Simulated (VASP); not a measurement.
# NiPtF6 (P1) in VASP: single point with r2SCAN

Aim: the single point of NiPtF6 with r2SCAN.

Everything below comes from runs of VASP 6.6.1. Logs are shortened: lines on timing, memory, paths and dates and some standing lists are left out, and cuts for length are marked.

## (1) The cell of the first run

The typed cell holds 8 atoms: a = 4.986 Å, b = 5.110 Å, c = 5.469 Å, α = 62.95°, β = 119.77°, γ = 118.94°.

## (2) Single point, r2SCAN

POSCAR

```
NiPtF6
1.0
    4.9848530000      0.0107970000     -0.1244210000
   -2.4830760000      4.4661640000     -0.0098520000
   -2.6043920000      1.4081580000      4.5983440000
Ni F Pt
1 6 1
Direct
    0.4685380000      0.4981870000      0.4687670000
    0.2739610000      0.1528620000      0.7359780000
    0.8902690000      0.3537230000      0.8029990000
    0.6292510000      0.7416000000      0.7589150000
    0.7266300000      0.8429390000      0.2234640000
    0.0755730000      0.5938740000      0.2413960000
    0.3264100000      0.2338270000      0.2449140000
    0.0384530000      0.0151730000      0.9992850000
```

INCAR.step1

```
SYSTEM = NiPtF6
ALGO = Normal ; EDIFF = 1E-4
ENCUT = 520 ; GGA = PE
ISMEAR = -5 ; LASPH = .True.
LCHARG = .False. ; LREAL = .False.
LWAVE = .True. ; NBANDS = 41
NELM = 80 ; PREC = Accurate
SIGMA = 0.1
```

INCAR.step2

```
SYSTEM = NiPtF6
ALGO = Normal ; EDIFF = 1E-7
ENCUT = 520 ; ISIF = 2
ISMEAR = -5 ; ISTART = 1
LASPH = .True. ; LCHARG = .True.
LELF = .True. ; LMIXTAU = .True.
LREAL = .False. ; LVHAR = .True.
LWAVE = .False. ; METAGGA = R2SCAN
NBANDS = 41 ; NELM = 80
PREC = Accurate ; SIGMA = 0.1
```

KPOINTS

```
k-points
0
Gamma
  5 4 4
  0 0 0
```

Potentials or basis: VASP PAW PBE potentials, release 64 (Ni, F, Pt).

Run with:

```sh
> cat potpaw_PBE.64/Ni/POTCAR potpaw_PBE.64/F/POTCAR potpaw_PBE.64/Pt/POTCAR > POTCAR
> cp INCAR.step1 INCAR
> mpirun -np 1 vasp_std > vasp.out
> cp INCAR.step2 INCAR
> mpirun -np 1 vasp_std > vasp.out
```

OUTCAR:

```text
SYSTEM = NiPtF6
   EDIFF = 1E-7
   ENCUT = 520
   ISIF = 2
   ISMEAR = -5
   ISTART = 1
   LASPH = .True.
   LREAL = .False.
   METAGGA = R2SCAN
   NELM = 80
   PREC = Accurate

 ion  position               nearest neighbor table
   1  0.469  0.498  0.469-   7 1.88   6 1.89   2 1.90   5 1.98   4 2.07   3 2.18
   2  0.274  0.153  0.736-   1 1.90   8 1.98
   3  0.890  0.354  0.803-   8 1.86   1 2.18
   4  0.629  0.742  0.759-   8 2.02   1 2.07
   5  0.727  0.843  0.223-   1 1.98   8 2.07
   6  0.076  0.594  0.241-   1 1.89   8 1.99
   7  0.326  0.234  0.245-   8 1.74   1 1.88
   8  0.038  0.015  0.999-   7 1.74   3 1.86   2 1.98   6 1.99   4 2.02   5 2.07

  LATTYP: Found a triclinic cell.
 ALAT       =     9.0246467213
 B/A-ratio  =     0.5662302339
 C/A-ratio  =     0.5831475185
 COS(alpha) =     0.0142174372
 COS(beta)  =     0.3527484586
 COS(gamma) =     0.8418528154

  Lattice vectors:

 A1 = (   5.0874680000,  -5.8743220000,  -4.5884920000)
 A2 = (   2.4830760000,  -4.4661640000,   0.0098520000)
 A3 = (  -2.3804610000,  -1.4189550000,  -4.4739230000)

Analysis of symmetry for initial positions (statically):
=====================================================================
 Subroutine PRICEL returns:
 Original cell was already a primitive cell.

 Routine SETGRP: Setting up the symmetry group for a
 triclinic supercell.

 Subroutine GETGRP returns: Found  1 space group operations
 (whereof  1 operations were pure point group operations)
 out of a pool of  2 trial point group operations.

The static configuration has the point symmetry C_1 .

Analysis of symmetry for dynamics (positions and initial velocities):
=====================================================================
 Subroutine PRICEL returns:
 Original cell was already a primitive cell.

 Routine SETGRP: Setting up the symmetry group for a
 triclinic supercell.

 Subroutine GETGRP returns: Found  1 space group operations
 (whereof  1 operations were pure point group operations)
 out of a pool of  2 trial point group operations.

The dynamic configuration has the point symmetry C_1 .

 Subroutine INISYM returns: Found  1 space group operations
 (whereof  1 operations are pure point group operations),
 and found     1 'primitive' translations

----------------------------------------------------------------------------------------

                                     Primitive cell

  volume of cell :     101.5543

  direct lattice vectors                    reciprocal lattice vectors
     4.984853000  0.010797000 -0.124421000     0.202363073  0.112685537  0.080105735
    -2.483076000  4.466164000 -0.009852000    -0.002214114  0.222521718 -0.069397191
    -2.604392000  1.408158000  4.598344000     0.005470753  0.003525776  0.219488393

  length of vectors
     4.986417210  5.110027824  5.469052403     0.245083195  0.233102525  0.219584869

  position of ions in fractional coordinates (direct lattice)
     0.468538000  0.498187000  0.468767000
     0.273961000  0.152862000  0.735978000
     0.890269000  0.353723000  0.802999000
     0.629251000  0.741600000  0.758915000
     0.726630000  0.842939000  0.223464000
     0.075573000  0.593874000  0.241396000
     0.326410000  0.233827000  0.244914000
     0.038453000  0.015173000  0.999285000

  ion indices of the primitive-cell ions
   primitive index   ion index
                 1           1
                 2           2
                 3           3
                 4           4
                 5           5
                 6           6
                 7           7
                 8           8

----------------------------------------------------------------------------------------

 KPOINTS: k-points

Automatic generation of k-mesh.
 Grid dimensions read from file:
 generate k-points for:    5    4    4

 Generating k-lattice:

  Cartesian coordinates                     Fractional coordinates (reciprocal lattice)
     0.040472615  0.022537107  0.016021147     0.200000000  0.000000000 -0.000000000
    -0.000553529  0.055630429 -0.017349298     0.000000000  0.250000000 -0.000000000
     0.001367688  0.000881444  0.054872098    -0.000000000  0.000000000  0.250000000

  Length of vectors
     0.049016639  0.058275631  0.054896217

  Shift w.r.t. Gamma in fractional coordinates (k-lattice)
     0.000000000  0.000000000  0.000000000

 TETIRR: Found    240 inequivalent tetrahedra from      480

 Subroutine IBZKPT returns following result:
 ===========================================

 Found     42 irreducible k-points:

 Following reciprocal coordinates:
            Coordinates               Weight
  0.000000  0.000000  0.000000      1.000000
  0.200000  0.000000  0.000000      2.000000
  0.400000  0.000000  0.000000      2.000000
  0.000000  0.250000  0.000000      2.000000
  0.200000  0.250000  0.000000      2.000000
  0.400000  0.250000  0.000000      2.000000
[... 16 lines left out ...]
  0.200000  0.500000  0.250000      2.000000
  0.400000  0.500000  0.250000      2.000000
 [... further k-points ...]
   k-points           NKPTS =     42   k-points in BZ     NKDIM =     42   number of bands    NBANDS=     41
   number of dos      NEDOS =    301   number of ions     NIONS =      8
   total plane-waves  NPLWV =  67200
   dimension x,y,z NGX =    40 NGY =   40 NGZ =   42
   dimension x,y,z NGXF=    80 NGYF=   80 NGZF=   84
   ions per type =               1   6   1
   NGX,Y,Z   is equivalent  to a cutoff of  13.34, 13.01, 12.77 a.u.
   NGXF,Y,Z  is equivalent  to a cutoff of  26.67, 26.03, 25.53 a.u.
 SYSTEM =  NiPtF6
   PREC   = accura    normal or accurate (medium, high low for compatibility)
   ISTART =      1    job   : 0-new  1-cont  2-samecut
   ICHARG =      0    charge: 1-file 2-atom 10-const
   ISPIN  =      1    spin polarized calculation?
   LNONCOLLINEAR =      F non collinear calculations
   LSORBIT =      F    spin-orbit coupling
   LASPH  =      T    aspherical Exc in radial PAW
   ENCUT  =  520.0 eV  38.22 Ry    6.18 a.u.   9.27  9.50 10.17*2*pi/ulx,y,z
   NELM   =     80;   NELMIN=  2; NELMDL=  0     # of ELM steps
   EDIFF  = 0.1E-06   stopping-criterion for ELM
   LREAL  =      F    real-space projection
   EDIFFG = 0.1E-05   stopping-criterion for IOM
   NSW    =      0    number of steps for IOM
   IBRION =     -1    ionic relax: 0-MD 1-quasi-New 2-CG
   NFREE  =      0    steps in history (QN), initial steepest desc. (CG)
   ISIF   =      2    stress and relaxation
   ISYM   =      2    0-nonsym 1-usesym 2-fastsym
   POTIM  = 0.5000    time-step for ionic-motion
   TEBEG  =    0.0;   TEEND  =   0.0 temperature during run
   PSTRESS=    0.0 pullay stress
   NELECT =      62.0000    total number of electrons
   NUPDOWN=      -1.0000    fix difference up-down
   EMIN   =  10.00;   EMAX   =-10.00  energy-range for DOS
   EFERMI =   0.00;   METHOD = LEGACY
   ISMEAR =    -5;   SIGMA  =   0.10  broadening in eV -4-tet -1-fermi 0-gaus
   EFERMI_NEDOS =   21; number of points for ismear=-14 and -15
   IALGO  =     38    algorithm
   IMIX   =      4    mixing-type and parameters
     AMIX     =   0.40;   BMIX     =  1.00
     AMIX_MAG =   1.60;   BMIX_MAG =  1.00
  volume/ion in A,a.u.               =      12.69        85.67
  Fermi-wavevector in a.u.,A,eV,Ry     =   1.388799  2.624449 26.242404  1.928762
  Thomas-Fermi vector in A             =   2.512891
   LORBIT       =      0    0 simple, 1 ext, 2 COOP (PROOUT), +10 PAW based schemes
   METAGGA = R2SCAN    functional components
   LHFCALC =     F    Hartree Fock is set to
   AEXX    =    0.0000 exact exchange contribution
   IVDW    =     0    specifies the selected vdW correction
   LEPSILON=     F    determine dielectric tensor
   LRPA    =     F    only Hartree local field effects (RPA)
 non-spin polarized calculation
 Fermi weights with tetrahedron method with Bloechl corrections
  energy-cutoff  :      520.00
  volume of cell :      101.55
 maximum number of plane-waves:      2746
 NGX is ok and might be reduce to    40
   NGX = 19   NGY = 19   NGZ = 21

 number of electron      61.9999994 magnetization

 Free energy of the ion-electron system (eV)
  ---------------------------------------------------
  ext. energy  EPLUGINS =         0.00000000
  ---------------------------------------------------
  free energy    TOTEN  =       -92.75718768 eV

  energy without entropy =      -92.75718768  energy(sigma->0) =      -92.75718768

 E-fermi :   1.1385     XC(G=0): -10.3168

 val. band max:        1.1616446869   @ k =  -0.4000   0.2500   0.5000
 cond. band min:       1.0936995763   @ k =  -0.0000   0.5000   0.5000
 fundamental gap:     -0.0679451106
 Fermi energy:         1.1385293097

 k-point     1 :       0.0000    0.0000    0.0000
  band No.  band energies     occupation
      1     -25.1687      2.00000
      2     -23.9935      2.00000
      3     -23.6076      2.00000
      4     -23.4306      2.00000
      5     -22.8321      2.00000
      6     -22.6418      2.00000
[... 33 lines left out ...]
     40      14.2607      0.00000
     41      14.9055      0.00000

 k-point     2 :       0.2000    0.0000    0.0000
  band No.  band energies     occupation
      1     -25.1545      2.00000
      2     -23.9651      2.00000
      3     -23.6311      2.00000
      4     -23.4311      2.00000
      5     -22.8595      2.00000
      6     -22.6437      2.00000
[... 33 lines left out ...]
     40      13.9453      0.00000
     41      14.6178      0.00000

 k-point     3 :       0.4000    0.0000    0.0000
  band No.  band energies     occupation
      1     -25.1315      2.00000
      2     -23.9012      2.00000
      3     -23.6807      2.00000
      4     -23.4368      2.00000
      5     -22.9052      2.00000
      6     -22.6455      2.00000
[... 33 lines left out ...]
     40      13.6806      0.00000
     41      14.5393      0.00000

 k-point     4 :       0.0000    0.2500    0.0000
  band No.  band energies     occupation
      1     -25.1500      2.00000
      2     -23.9332      2.00000
      3     -23.6421      2.00000
      4     -23.4672      2.00000
      5     -22.8562      2.00000
      6     -22.6382      2.00000
[... 825 lines left out ...]
     40      14.2120      0.00000
     41      15.1804      0.00000

 k-point    23 :       0.2000    0.5000    0.2500
  band No.  band energies     occupation
      1     -25.1228      2.00000
      2     -23.8770      2.00000
      3     -23.6425      2.00000
      4     -23.5181      2.00000
      5     -22.8777      2.00000
      6     -22.6653      2.00000
[... 33 lines left out ...]
     40      14.0989      0.00000
     41      14.9016      0.00000

 k-point    24 :       0.4000    0.5000    0.2500
  band No.  band energies     occupation
      1     -25.1286      2.00000
      2     -23.8410      2.00000
      3     -23.6564      2.00000
      4     -23.5345      2.00000
      5     -22.8778      2.00000
      6     -22.6647      2.00000
[... 33 lines left out ...]
     40      14.2732      0.00000
     41      14.6429      0.00000

 [... further k-points ...]

------------------------ aborting loop because EDIFF is reached ----------------------------------------

  FORCE on cell =-STRESS in cart. coord.  units (eV):
  Direction    XX          YY          ZZ          XY          YZ          ZX
  --------------------------------------------------------------------------------------
  -------------------------------------------------------------------------------------
  Total        0.1533440      9.1164628      5.8838449     -1.7673139      5.7243322      3.6262104
  in kB        2.4192414    143.8264658     92.8268614    -27.8821426     90.3102977     57.2091437
  external PRESSURE =      79.6908562 kB  Pullay stress =       0.0000000 kB

 VOLUME and BASIS-vectors are now :
 -----------------------------------------------------------------------------
  energy-cutoff  :      520.00
  volume of cell :      101.55
      direct lattice vectors                 reciprocal lattice vectors
     4.984853000  0.010797000 -0.124421000     0.202363073  0.112685537  0.080105735
    -2.483076000  4.466164000 -0.009852000    -0.002214114  0.222521718 -0.069397191
    -2.604392000  1.408158000  4.598344000     0.005470753  0.003525776  0.219488393

 POSITION                                       TOTAL-FORCE (eV/Angst)
 -----------------------------------------------------------------------------------
     -0.12230      2.89014      2.09235         0.596546      1.477799      1.317085
     -0.93069      1.72204      3.34869         0.145534     -0.049673     -0.085244
      1.46821      2.72015      3.57821        -1.148058      1.848598     -2.194945
     -0.68124      4.38757      3.40415         0.712273     -0.227265     -1.051524
      0.94707      4.08722      0.92885        -0.007959      0.079049      0.363595
     -1.72660      2.99308      1.09477         0.991316      0.424905      0.243560
      0.40864      1.39271      1.08328         2.492209      5.835256      5.148694
     -2.44852      1.47533      4.59012        -3.781860     -9.388669     -3.741221
 -----------------------------------------------------------------------------------
    total drift:                                0.000916      0.003464     -0.006909

  FREE ENERGIE OF THE ION-ELECTRON SYSTEM (eV)
  ---------------------------------------------------
  free  energy   TOTEN  =       -92.7571876835 eV

  energy  without entropy=      -92.7571876835  energy(sigma->0) =      -92.75718768
```

Run time: 12 min. Hardware: 1 thread of Intel Xeon 6975P-C (Granite Rapids), shared host; peak memory 0.36 GiB.

Results:

```
Free energy            : -92.7572 eV
Pressure               : 8.0 GPa
Largest force          : 10.791 eV/Å
Band gap on the k mesh : zero (bands 31 and 32 overlap by 0.18 eV)
```

Forces on the atoms (eV/Å):
```
Ni   0.597  1.478  1.317
F    0.146 -0.050 -0.085
F   -1.148  1.849 -2.195
F    0.712 -0.227 -1.052
F   -0.008  0.079  0.364
F    0.991  0.425  0.244
F    2.492  5.835  5.149
Pt  -3.782 -9.389 -3.741
```

Caveat: the k points lie up to 0.37 Å⁻¹ apart; the PAW data sets were made with another functional, which shifts forces and pressure a little; spin-orbit coupling is left out, which moves the levels of the heavy elements; the run has no spin polarisation; semilocal functionals often make such compounds metallic where correlation or magnetic order opens a gap, which also shifts bond lengths; tetrahedron occupations give inexact forces and stress in metals.
